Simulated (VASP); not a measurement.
Input:

```
PbTe
1.0
    4.64411     0.00000     0.00000
    0.00000     4.64411     0.00000
    0.00000     0.00000    28.38573
Te Pb
4 4
Cartesian
  0.00000   2.32205  12.55092
  2.32205   0.00000   9.26703
  0.00000   2.32205  19.11870
  2.32205   0.00000  15.83481
  0.00000   2.32205   9.26703
  2.32205   0.00000  12.55092
  0.00000   2.32205  15.83481
  2.32205   0.00000  19.11870
```

Level of theory: PBE GGA, VASP's PBE PAW potentials (set 64) (plane waves; VASP 6.6.1). Run with PREC = Normal, EDIFF = 1E-5, 400 eV cut-off, 5×5×1 Γ-centred mesh, Gaussian smearing of 0.050 eV, potentials Te Pb_d.

Problem. The ions are relaxed. Give the cell that the relaxation ends in.

Solution. 
```
PbTe
1.0
    4.64411     0.00000     0.00000
    0.00000     4.64411     0.00000
    0.00000     0.00000    28.38573
Te Pb
4 4
Direct
  0.00000   0.50000   0.44201
  0.50000   0.00000   0.32483
  0.00000   0.50000   0.67517
  0.50000   0.00000   0.55799
  0.00000   0.50000   0.33378
  0.50000   0.00000   0.43466
  0.00000   0.50000   0.56534
  0.50000   0.00000   0.66622
```

Problem. How much energy does the relaxation gain?

Solution. The energy (σ→0) changes by -24.2 meV/atom, in 13 ionic steps.

The cell is a thin slab with vacuum, built from PbTe (rock salt): (100) face.
